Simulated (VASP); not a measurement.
# CuTe (P4/mmm) in VASP: single point with r2SCAN

Aim: the single point of CuTe with r2SCAN.

Everything below comes from runs of VASP 6.6.1. Logs are shortened: lines on timing, memory, paths and dates and some standing lists are left out, and cuts for length are marked.

### Step 1. The structure

The structure is tetragonal, space group P4/mmm (No. 123). Conventional cell: a = 4.099 Å, b = 4.099 Å, c = 5.090 Å, α = 90.00°, β = 90.00°, γ = 90.00°. Around Te (site symmetry 4/mmm) lie 8 Cu at 3.86 Å and 4 Te at 4.10 Å. Around Cu (site symmetry 4/mmm) lie 8 Te at 3.86 Å and 4 Cu at 4.10 Å.

The cell was built by a generator and needn't be a form met in nature.

### Step 2. Single point, r2SCAN

POSCAR reads:

```
CuTe
1.0
    4.0991550000      0.0000000000      0.0000000000
    0.0000000000      4.0991550000      0.0000000000
    0.0000000000      0.0000000000      5.0903480000
Te Cu
1 1
Direct
    0.5000000000      0.5000000000      0.5000000000
    0.0000000000      0.0000000000      0.0000000000
```

INCAR.step1 reads:

```
SYSTEM = CuTe
  PREC = Accurate
  ENCUT = 520
  ISMEAR = -1
  SIGMA = 0.1
  LREAL = .FALSE.
  LASPH = .TRUE.
  NELM = 80
  NBANDS = 16
  GGA = PE
  ALGO = Normal
  EDIFF = 1E-4
  LWAVE = .TRUE.
  LCHARG = .FALSE.
```

INCAR.step2 reads:

```
SYSTEM = CuTe
  PREC = Accurate
  ENCUT = 520
  EDIFF = 1E-7
  ISMEAR = -1
  SIGMA = 0.1
  LREAL = .FALSE.
  LASPH = .TRUE.
  NELM = 80
  ALGO = Normal
  ISIF = 2
  LWAVE = .FALSE.
  LCHARG = .TRUE.
  METAGGA = R2SCAN
  LMIXTAU = .TRUE.
  LELF = .TRUE.
  LVHAR = .TRUE.
  NBANDS = 16
  ISTART = 1
```

KPOINTS reads:

```
regular mesh
0
G
  8 8 7
  0 0 0
```

Potentials or basis: VASP PAW PBE potentials, release 64 (Te, Cu).

Run with:

```sh
$ cat potpaw_PBE.64/Te/POTCAR potpaw_PBE.64/Cu/POTCAR > POTCAR
$ cp INCAR.step1 INCAR
$ mpirun -np 1 vasp_std > vasp.out
$ cp INCAR.step2 INCAR
$ mpirun -np 1 vasp_std > vasp.out
```

OUTCAR:

```text
SYSTEM = CuTe
   PREC = Accurate
   ENCUT = 520
   EDIFF = 1E-7
   ISMEAR = -1
   LREAL = .FALSE.
   LASPH = .TRUE.
   NELM = 80
   ISIF = 2
   METAGGA = R2SCAN
   ISTART = 1

 ion  position               nearest neighbor table
   1  0.500  0.500  0.500-
   2  0.000  0.000  0.000-

  LATTYP: Found a simple tetragonal cell.
 ALAT       =     4.0991550000
 C/A-ratio  =     1.2418042255

  Lattice vectors:

 A1 = (   4.0991550000,   0.0000000000,   0.0000000000)
 A2 = (   0.0000000000,   4.0991550000,   0.0000000000)
 A3 = (   0.0000000000,   0.0000000000,   5.0903480000)

Analysis of symmetry for initial positions (statically):
=====================================================================
 Subroutine PRICEL returns:
 Original cell was already a primitive cell.

 Routine SETGRP: Setting up the symmetry group for a
 simple tetragonal supercell.

 Subroutine GETGRP returns: Found 16 space group operations
 (whereof 16 operations were pure point group operations)
 out of a pool of 16 trial point group operations.

The static configuration has the point symmetry D_4h.

Analysis of symmetry for dynamics (positions and initial velocities):
=====================================================================
 Subroutine PRICEL returns:
 Original cell was already a primitive cell.

 Routine SETGRP: Setting up the symmetry group for a
 simple tetragonal supercell.

 Subroutine GETGRP returns: Found 16 space group operations
 (whereof 16 operations were pure point group operations)
 out of a pool of 16 trial point group operations.

The dynamic configuration has the point symmetry D_4h.

 Subroutine INISYM returns: Found 16 space group operations
 (whereof 16 operations are pure point group operations),
 and found     1 'primitive' translations

----------------------------------------------------------------------------------------

                                     Primitive cell

  volume of cell :      85.5335

  direct lattice vectors                    reciprocal lattice vectors
     4.099155000  0.000000000  0.000000000     0.243952717  0.000000000  0.000000000
     0.000000000  4.099155000  0.000000000     0.000000000  0.243952717  0.000000000
     0.000000000  0.000000000  5.090348000     0.000000000  0.000000000  0.196450223

  length of vectors
[... 72 lines left out ...]
 SYSTEM =  CuTe
   PREC   = accura    normal or accurate (medium, high low for compatibility)
   ISTART =      1    job   : 0-new  1-cont  2-samecut
   ICHARG =      0    charge: 1-file 2-atom 10-const
   ISPIN  =      1    spin polarized calculation?
   LNONCOLLINEAR =      F non collinear calculations
   LSORBIT =      F    spin-orbit coupling
   LASPH  =      T    aspherical Exc in radial PAW
   ENCUT  =  520.0 eV  38.22 Ry    6.18 a.u.   7.62  7.62  9.46*2*pi/ulx,y,z
   NELM   =     80;   NELMIN=  2; NELMDL=  0     # of ELM steps
   EDIFF  = 0.1E-06   stopping-criterion for ELM
   LREAL  =      F    real-space projection
   EDIFFG = 0.1E-05   stopping-criterion for IOM
   NSW    =      0    number of steps for IOM
   IBRION =     -1    ionic relax: 0-MD 1-quasi-New 2-CG
   NFREE  =      0    steps in history (QN), initial steepest desc. (CG)
   ISIF   =      2    stress and relaxation
   ISYM   =      2    0-nonsym 1-usesym 2-fastsym
   POTIM  = 0.5000    time-step for ionic-motion
   TEBEG  =    0.0;   TEEND  =   0.0 temperature during run
   PSTRESS=    0.0 pullay stress
   NELECT =      17.0000    total number of electrons
   NUPDOWN=      -1.0000    fix difference up-down
   EMIN   =  10.00;   EMAX   =-10.00  energy-range for DOS
   EFERMI =   0.00;   METHOD = LEGACY
   ISMEAR =    -1;   SIGMA  =   0.10  broadening in eV -4-tet -1-fermi 0-gaus
   EFERMI_NEDOS =   21; number of points for ismear=-14 and -15
   IALGO  =     38    algorithm
   IMIX   =      4    mixing-type and parameters
     AMIX     =   0.40;   BMIX     =  1.00
     AMIX_MAG =   1.60;   BMIX_MAG =  1.00
  volume/ion in A,a.u.               =      42.77       288.60
  Fermi-wavevector in a.u.,A,eV,Ry     =   0.955386  1.805419 12.418899  0.912763
  Thomas-Fermi vector in A             =   2.084219
   LORBIT       =      0    0 simple, 1 ext, 2 COOP (PROOUT), +10 PAW based schemes
   METAGGA = R2SCAN    functional components
   LHFCALC =     F    Hartree Fock is set to
   AEXX    =    0.0000 exact exchange contribution
   IVDW    =     0    specifies the selected vdW correction
   LEPSILON=     F    determine dielectric tensor
   LRPA    =     F    only Hartree local field effects (RPA)
 non-spin polarized calculation
  energy-cutoff  :      520.00
  volume of cell :       85.53
 maximum number of plane-waves:      2331
   NGX = 15   NGY = 15   NGZ = 19

 number of electron      16.9999976 magnetization

 Free energy of the ion-electron system (eV)
  ---------------------------------------------------
  ext. energy  EPLUGINS =         0.00000000
  ---------------------------------------------------
  free energy    TOTEN  =       -32.87165415 eV

  energy without entropy =      -32.81203127  energy(sigma->0) =      -32.84184271

 E-fermi :   0.7818     XC(G=0):  -7.8558

 val. band max:        0.7499598625   @ k =   0.1250   0.1250   0.2857
 cond. band min:       0.7884178346   @ k =   0.3750   0.1250   0.0000
 fundamental gap:      0.0384579721
 Fermi energy:         0.7817561505

 k-point     1 :       0.0000    0.0000    0.0000
  band No.  band energies     occupation
      1      -9.8120      2.00000
      2      -0.5885      2.00000
      3      -0.5736      2.00000
      4      -0.4426      1.99999
      5      -0.4426      1.99999
      6      -0.4268      1.99999
[... 433 lines left out ...]
      3      -0.7518      2.00000
      4      -0.5255      2.00000
      5      -0.5119      2.00000
      6      -0.4475      1.99999
[... 8 lines left out ...]
     15      10.4558      0.00000
     16      10.6120      0.00000

 [... further k-points ...]
[... 5 lines left out ...]
  --------------------------------------------------------------------------------------
  -------------------------------------------------------------------------------------
  Total       -4.3839060     -4.3839060     -4.4649834      0.0000000     -0.0000000      0.0000000
  in kB      -82.1174893    -82.1174893    -83.6361962      0.0000000     -0.0000000      0.0000000
  external PRESSURE =     -82.6237249 kB  Pullay stress =       0.0000000 kB

 VOLUME and BASIS-vectors are now :
 -----------------------------------------------------------------------------
  energy-cutoff  :      520.00
  volume of cell :       85.53
      direct lattice vectors                 reciprocal lattice vectors
     4.099155000  0.000000000  0.000000000     0.243952717  0.000000000  0.000000000
     0.000000000  4.099155000  0.000000000     0.000000000  0.243952717  0.000000000
     0.000000000  0.000000000  5.090348000     0.000000000  0.000000000  0.196450223

 POSITION                                       TOTAL-FORCE (eV/Angst)
 -----------------------------------------------------------------------------------
      2.04958      2.04958      2.54517         0.000000      0.000000      0.000000
      0.00000      0.00000      0.00000         0.000000      0.000000      0.000000
 -----------------------------------------------------------------------------------
    total drift:                                0.000000     -0.000000     -0.000000

  FREE ENERGIE OF THE ION-ELECTRON SYSTEM (eV)
  ---------------------------------------------------
  free  energy   TOTEN  =       -32.8716541506 eV

  energy  without entropy=      -32.8120312666  energy(sigma->0) =      -32.84184271
```

OSZICAR.step1:

```text
N       E                     dE             d eps       ncg     rms          rms(c)
DAV:   1     0.810330957710E+02    0.81033E+02   -0.62965E+03  1920   0.937E+02
DAV:   2     0.876397541509E+00   -0.80157E+02   -0.71535E+02  2040   0.179E+02
DAV:   3    -0.419437383873E+01   -0.50708E+01   -0.47491E+01  2584   0.511E+01
DAV:   4    -0.435364433220E+01   -0.15927E+00   -0.15904E+00  2560   0.849E+00
DAV:   5    -0.435677221674E+01   -0.31279E-02   -0.31278E-02  2680   0.117E+00    0.775E+00
DAV:   6    -0.676978707641E+01   -0.24130E+01   -0.27696E+01  2360   0.955E+01    0.908E+00
DAV:   7    -0.411391546199E+01    0.26559E+01   -0.53309E+00  2368   0.344E+01    0.387E+00
DAV:   8    -0.379717191444E+01    0.31674E+00   -0.10534E+00  2480   0.221E+01    0.992E-01
DAV:   9    -0.387182953380E+01   -0.74658E-01   -0.36063E-01  2520   0.140E+01    0.247E+00
DAV:  10    -0.380214234442E+01    0.69687E-01   -0.33642E-01  2416   0.133E+01    0.631E-01
DAV:  11    -0.380238887217E+01   -0.24653E-03   -0.11423E-02  2120   0.821E-01    0.578E-01
DAV:  12    -0.380107247655E+01    0.13164E-02   -0.38425E-04  2776   0.394E-01    0.464E-01
DAV:  13    -0.379918349664E+01    0.18890E-02   -0.70608E-03  2384   0.230E+00    0.123E-01
DAV:  14    -0.379913652824E+01    0.46968E-04   -0.73317E-04  2696   0.541E-01
   1 F= -.37991365E+01 E0= -.37640998E+01  d E =-.700736E-01
```

Wall time 3.7 min (1 thread of Intel Xeon Platinum 8375C at 2.90GHz (Ice Lake), shared host); peak memory 0.25 GiB.

What came out:

```yaml
Free_energy: -32.8717 eV
Pressure: -8.3 GPa
Band_gap_on_the_k_mesh: none (metal or under the smearing width)
```

Stress tensor (GPa, compression positive):
```
-8.21  0.00  0.00
 0.00 -8.21  0.00
 0.00  0.00 -8.36
```

Levels at points of the mesh, in eV from the Fermi level:
```csv
k point,band 4,band 5,band 6,band 7,band 8,band 9,band 10,band 11,band 12,band 13
"(0.00, 0.00, 0.00)",-1.22,-1.22,-1.21,-1.20,-0.51,0.21,0.21,5.98,6.64,7.33
"(0.50, 0.00, 0.00)",-1.33,-1.30,-1.22,-1.13,-0.19,0.71,1.94,3.10,4.79,7.45
"(0.50, 0.50, 0.00)",-1.31,-1.29,-1.29,-1.26,-1.17,-0.10,0.87,5.27,5.27,6.75
```

Caveat: the PAW data sets were made with another functional, which shifts forces and pressure a little. Spin-orbit coupling is left out, which matters for the levels of Te.
